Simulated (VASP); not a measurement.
# GdBi (zincblende type) (F-43m) in VASP: further runs

The runs below take GdBi (zincblende type) through single point, with LDA.

Program: VASP 6.6.1. These are calculated values, not measurements. Logs are shortened: lines on timing, memory, paths and dates and some standing lists are left out, and cuts for length are marked.

## 1. The cell of the first run

The structure is cubic, space group F-43m (No. 216). The conventional cell has a = 5.338 Å, b = 5.338 Å, c = 5.338 Å, α = 90.00°, β = 90.00°, γ = 90.00°. Within 3.1 Å of Gd (site symmetry -43m) lie 4 Bi at 2.31 Å. Within 3.1 Å of Bi (site symmetry -43m) lie 4 Gd at 2.31 Å.

## 2. Single point, LDA, collinear spin, ferromagnetic start (19.02 Å³/atom)

INCAR

```
SYSTEM = GdBi
ALGO = Normal
EDIFF = 1E-7
ENCUT = 520
GGA = CA
ISIF = 2
ISMEAR = -1
ISPIN = 2
LASPH = .TRUE.
LCHARG = .TRUE.
LELF = .TRUE.
LMAXMIX = 6
LORBIT = 11
LREAL = .FALSE.
LVHAR = .TRUE.
LWAVE = .FALSE.
MAGMOM = 7 0
NBANDS = 28
NELM = 150
PREC = Accurate
SIGMA = 0.05
```

KPOINTS

```
k-points
0
G
  11 11 11
  0 0 0
```

POSCAR

```
GdBi
1.0
    0.0000000000      2.6692325902      2.6692325902
    2.6692325902      0.0000000000      2.6692325902
    2.6692325902      2.6692325902      0.0000000000
Gd Bi
1 1
Direct
    0.0000000000      0.0000000000      0.0000000000
    0.2500000000      0.2500000000      0.2500000000
```

Potentials or basis: VASP PAW PBE potentials, release 64 (Gd, Bi_d).

Launch:

```sh
> cat potpaw_PBE.64/Gd/POTCAR potpaw_PBE.64/Bi_d/POTCAR > POTCAR
> mpirun -np 1 vasp_std > vasp.out
```

OUTCAR:

```text
SYSTEM = GdBi
   EDIFF = 1E-7
   ENCUT = 520
   GGA = CA
   ISIF = 2
   ISMEAR = -1
   ISPIN = 2
   LASPH = .TRUE.
   LORBIT = 11
   LREAL = .FALSE.
   NELM = 150
   PREC = Accurate

 ion  position               nearest neighbor table
   1  0.000  0.000  0.000-   2 2.31   2 2.31   2 2.31   2 2.31
   2  0.250  0.250  0.250-   1 2.31   1 2.31   1 2.31   1 2.31

  LATTYP: Found a face centered cubic cell.
 ALAT       =     5.3384651804

  Lattice vectors:

 A1 = (   0.0000000000,   2.6692325902,   2.6692325902)
 A2 = (   2.6692325902,   0.0000000000,   2.6692325902)
 A3 = (   2.6692325902,   2.6692325902,   0.0000000000)

Analysis of symmetry for initial positions (statically):
=====================================================================
 Subroutine PRICEL returns:
 Original cell was already a primitive cell.

 Routine SETGRP: Setting up the symmetry group for a
 face centered cubic supercell.

 Subroutine GETGRP returns: Found 24 space group operations
 (whereof 24 operations were pure point group operations)
 out of a pool of 48 trial point group operations.

The static configuration has the point symmetry T_d .

Analysis of symmetry for dynamics (positions and initial velocities):
=====================================================================
 Subroutine PRICEL returns:
 Original cell was already a primitive cell.

 Routine SETGRP: Setting up the symmetry group for a
 face centered cubic supercell.

 Subroutine GETGRP returns: Found 24 space group operations
 (whereof 24 operations were pure point group operations)
 out of a pool of 48 trial point group operations.

The dynamic configuration has the point symmetry T_d .

Analysis of structural, dynamic, and magnetic symmetry:
=====================================================================
 Subroutine PRICEL returns:
 Original cell was already a primitive cell.

 Routine SETGRP: Setting up the symmetry group for a
 face centered cubic supercell.

 Subroutine GETGRP returns: Found 24 space group operations
 (whereof 24 operations were pure point group operations)
 out of a pool of 48 trial point group operations.

The overall configuration has the point symmetry T_d .

 Subroutine INISYM returns: Found 24 space group operations
 (whereof 24 operations are pure point group operations),
 and found     1 'primitive' translations

----------------------------------------------------------------------------------------
[... 115 lines left out ...]
  Fermi-wavevector in a.u.,A,eV,Ry     =   1.561408  2.950633 33.170934  2.437995
  Thomas-Fermi vector in A             =   2.664478
   LORBIT       =     11    0 simple, 1 ext, 2 COOP (PROOUT), +10 PAW based schemes
   GGA     = CA    functional components
   LHFCALC =     F    Hartree Fock is set to
   AEXX    =    0.0000 exact exchange contribution
   IVDW    =     0    specifies the selected vdW correction
   LEPSILON=     F    determine dielectric tensor
   LRPA    =     F    only Hartree local field effects (RPA)
 spin polarized calculation
  energy-cutoff  :      520.00
  volume of cell :       38.04
 maximum number of plane-waves:      1036
   NGX = 13   NGY = 13   NGZ = 13

 number of electron      32.9999989 magnetization       6.9252594

 Free energy of the ion-electron system (eV)
  ---------------------------------------------------
  ext. energy  EPLUGINS =         0.00000000
  ---------------------------------------------------
  free energy    TOTEN  =        -6.02744819 eV

  energy without entropy =       -6.02028259  energy(sigma->0) =       -6.02386539

 E-fermi :   9.8553     XC(G=0): -12.7483

 val. band max:        9.8549661447   @ k =  -0.3636   0.4545   0.1818
 cond. band min:       9.8814311606   @ k =   0.4545   0.3636   0.0000
 fundamental gap:      0.0264650159
 Fermi energy:         9.8552627216

 spin component 1

 k-point     1 :       0.0000    0.0000    0.0000
  band No.  band energies     occupation
      1     -34.6816      1.00000
      2     -15.8240      1.00000
      3     -15.8240      1.00000
      4     -15.8240      1.00000
      5     -13.9468      1.00000
      6     -13.9468      1.00000
[... 733 lines left out ...]
     27      21.6567      0.00000
     28      21.8557      0.00000

 [... further k-points ...]

 spin component 2

 k-point     1 :       0.0000    0.0000    0.0000
  band No.  band energies     occupation
      1     -32.0155      1.00000
      2     -15.3067      1.00000
      3     -15.3067      1.00000
      4     -15.3067      1.00000
      5     -13.9381      1.00000
      6     -13.9381      1.00000
[... 733 lines left out ...]
     27      22.3091      0.00000
     28      22.5336      0.00000

 [... further k-points ...]

------------------------ aborting loop because EDIFF is reached ----------------------------------------

  FORCE on cell =-STRESS in cart. coord.  units (eV):
  Direction    XX          YY          ZZ          XY          YZ          ZX
  --------------------------------------------------------------------------------------
  -------------------------------------------------------------------------------------
  Total       34.9218655     34.9218655     34.9218655      0.0000000      0.0000000     -0.0000000
  in kB     1471.0206393   1471.0206393   1471.0206393      0.0000000      0.0000000     -0.0000000
  external PRESSURE =    1471.0206393 kB  Pullay stress =       0.0000000 kB

 VOLUME and BASIS-vectors are now :
 -----------------------------------------------------------------------------
  energy-cutoff  :      520.00
  volume of cell :       38.04
      direct lattice vectors                 reciprocal lattice vectors
     0.000000000  2.669232590  2.669232590    -0.187319757  0.187319757  0.187319757
     2.669232590  0.000000000  2.669232590     0.187319757 -0.187319757  0.187319757
     2.669232590  2.669232590  0.000000000     0.187319757  0.187319757 -0.187319757

 POSITION                                       TOTAL-FORCE (eV/Angst)
 -----------------------------------------------------------------------------------
      0.00000      0.00000      0.00000        -0.000000     -0.000000     -0.000000
      1.33462      1.33462      1.33462         0.000000      0.000000      0.000000
 -----------------------------------------------------------------------------------
    total drift:                               -0.000002     -0.000002     -0.000001

  FREE ENERGIE OF THE ION-ELECTRON SYSTEM (eV)
  ---------------------------------------------------
  free  energy   TOTEN  =        -6.0274481884 eV

  energy  without entropy=       -6.0202825901  energy(sigma->0) =       -6.02386539

 total charge

# of ion       s       p       d       f       tot
--------------------------------------------------
    1        2.088   5.658   1.387   7.159  16.291
    2        1.568   2.259  10.095   0.000  13.922
--------------------------------------------------
tot          3.656   7.917  11.482   7.159  30.214

 magnetization (x)

# of ion       s       p       d       f       tot
--------------------------------------------------
    1        0.003  -0.045   0.147   6.539   6.644
    2       -0.009  -0.052   0.033   0.000  -0.028
--------------------------------------------------
tot         -0.006  -0.097   0.179   6.539   6.616
```

OSZICAR:

```text
N       E                     dE             d eps       ncg     rms          rms(c)
DAV:   1     0.278006049934E+03    0.27801E+03   -0.13577E+04  8768   0.613E+03
DAV:   2     0.373635098206E+02   -0.24064E+03   -0.21228E+03  8340   0.634E+02
[... 16 lines left out ...]
DAV:  19    -0.602746348640E+01   -0.24188E-04   -0.62125E-05 11552   0.157E-01    0.147E-01
DAV:  20    -0.602745206133E+01    0.11425E-04   -0.15905E-05 10920   0.139E-01    0.825E-02
DAV:  21    -0.602744873929E+01    0.33220E-05   -0.80191E-06 11840   0.111E-01    0.436E-02
DAV:  22    -0.602744817576E+01    0.56353E-06   -0.50743E-06 12256   0.834E-02    0.387E-02
DAV:  23    -0.602744809126E+01    0.84492E-07   -0.36207E-06 11404   0.691E-02    0.121E-02
DAV:  24    -0.602744818843E+01   -0.97169E-07   -0.51922E-07  7508   0.106E-02
   1 F= -.60274482E+01 E0= -.60238654E+01  d E =-.716560E-02  mag=     6.9254
```

Wall time 1.7 min (1 thread of Intel Xeon 6975P-C (Granite Rapids), shared host); peak memory 0.24 GiB.

Results:

- Free energy: -6.0274 eV
- Pressure: 147.1 GPa
- Net moment: 6.93 μB per cell
- Site moments: Gd +6.64; Bi -0.03 μB
- Valence electrons inside the program's atomic spheres: Gd 16.29; Bi 13.92

Caveat: the cell stands under pressure; the PAW data sets were made with another functional, which shifts forces and pressure a little; spin-orbit coupling is left out, which moves the levels of the heavy elements; semilocal functionals describe open f shells poorly, which spoils levels, moments and volumes.

## 3. Single point, LDA, collinear spin, ferromagnetic start (21.98 Å³/atom)

This run uses another cell than the first one, of 21.98 Å³/atom.

INCAR

```
SYSTEM = GdBi
PREC = Accurate
ENCUT = 520
EDIFF = 1E-7
ISMEAR = -1
SIGMA = 0.05
LREAL = .False.
LASPH = .True.
NELM = 150
ALGO = Normal
ISIF = 2
LWAVE = .False.
LCHARG = .False.
ISPIN = 2
MAGMOM = 7 0
LORBIT = 11
LMAXMIX = 6
GGA = CA
NBANDS = 28
```

KPOINTS

```
regular mesh
0
Gamma
  11 11 11
  0 0 0
```

POSCAR

```
GdBi
1.0
    0.0000000000      2.8010231318      2.8010231318
    2.8010231318      0.0000000000      2.8010231318
    2.8010231318      2.8010231318      0.0000000000
Gd Bi
1 1
Direct
    0.0000000000      0.0000000000      0.0000000000
    0.2500000000      0.2500000000      0.2500000000
```

Potentials or basis: VASP PAW PBE potentials, release 64 (Gd, Bi_d).

Launch:

```sh
> cat potpaw_PBE.64/Gd/POTCAR potpaw_PBE.64/Bi_d/POTCAR > POTCAR
> mpirun -np 1 vasp_std > vasp.out
```

OUTCAR:

```text
SYSTEM = GdBi
   PREC = Accurate
   ENCUT = 520
   EDIFF = 1E-7
   ISMEAR = -1
   LREAL = .False.
   LASPH = .True.
   NELM = 150
   ISIF = 2
   ISPIN = 2
   LORBIT = 11
   GGA = CA

 ion  position               nearest neighbor table
   1  0.000  0.000  0.000-   2 2.43   2 2.43   2 2.43   2 2.43
   2  0.250  0.250  0.250-   1 2.43   1 2.43   1 2.43   1 2.43

  LATTYP: Found a face centered cubic cell.
 ALAT       =     5.6020462636

  Lattice vectors:

 A1 = (   0.0000000000,   2.8010231318,   2.8010231318)
 A2 = (   2.8010231318,   0.0000000000,   2.8010231318)
 A3 = (   2.8010231318,   2.8010231318,   0.0000000000)

Analysis of symmetry for initial positions (statically):
=====================================================================
 Subroutine PRICEL returns:
 Original cell was already a primitive cell.

[... 945 lines left out ...]
      4     -16.0050      1.00000
      5     -15.0137      1.00000
      6     -15.0137      1.00000
[... 733 lines left out ...]
     27      19.2767      0.00000
     28      19.5122      0.00000

 [... further k-points ...]

------------------------ aborting loop because EDIFF is reached ----------------------------------------

  FORCE on cell =-STRESS in cart. coord.  units (eV):
  Direction    XX          YY          ZZ          XY          YZ          ZX
  --------------------------------------------------------------------------------------
  -------------------------------------------------------------------------------------
  Total       24.6365663     24.6365663     24.6365663      0.0000000      0.0000000      0.0000000
  in kB      898.0710143    898.0710143    898.0710143      0.0000000      0.0000000      0.0000000
  external PRESSURE =     898.0710143 kB  Pullay stress =       0.0000000 kB

 VOLUME and BASIS-vectors are now :
 -----------------------------------------------------------------------------
  energy-cutoff  :      520.00
  volume of cell :       43.95
      direct lattice vectors                 reciprocal lattice vectors
     0.000000000  2.801023132  2.801023132    -0.178506202  0.178506202  0.178506202
     2.801023132  0.000000000  2.801023132     0.178506202 -0.178506202  0.178506202
     2.801023132  2.801023132  0.000000000     0.178506202  0.178506202 -0.178506202

 POSITION                                       TOTAL-FORCE (eV/Angst)
 -----------------------------------------------------------------------------------
      0.00000      0.00000      0.00000        -0.000000     -0.000000     -0.000000
      1.40051      1.40051      1.40051         0.000000      0.000000      0.000000
 -----------------------------------------------------------------------------------
    total drift:                                0.000001      0.000001      0.000001

  FREE ENERGIE OF THE ION-ELECTRON SYSTEM (eV)
  ---------------------------------------------------
  free  energy   TOTEN  =       -10.3073530641 eV

  energy  without entropy=      -10.3046088341  energy(sigma->0) =      -10.30598095

 total charge

# of ion       s       p       d       f       tot
--------------------------------------------------
    1        2.074   5.629   1.129   7.105  15.937
    2        1.528   2.195   9.993   0.000  13.716
--------------------------------------------------
tot          3.602   7.824  11.122   7.105  29.653

 magnetization (x)

# of ion       s       p       d       f       tot
--------------------------------------------------
    1        0.003  -0.048   0.130   6.621   6.705
    2       -0.009  -0.052   0.022   0.000  -0.039
--------------------------------------------------
tot         -0.006  -0.101   0.152   6.621   6.666
```

Run time: 3.2 min. Hardware: 1 thread of Intel Xeon 6975P-C (Granite Rapids), shared host; peak memory 0.26 GiB.

Results:

- Free energy: -10.3074 eV
- Pressure: 89.8 GPa
- Band gap on the k mesh: zero (filled and empty bands overlap)
- Net moment: 6.98 μB per cell
- Site moments: Gd +6.71; Bi -0.04 μB
- Valence electrons inside the program's atomic spheres: Gd 15.94; Bi 13.72

Caveat: the cell stands under pressure; the PAW data sets were made with another functional, which shifts forces and pressure a little; spin-orbit coupling is left out, which moves the levels of the heavy elements; semilocal functionals describe open f shells poorly, which spoils levels, moments and volumes.
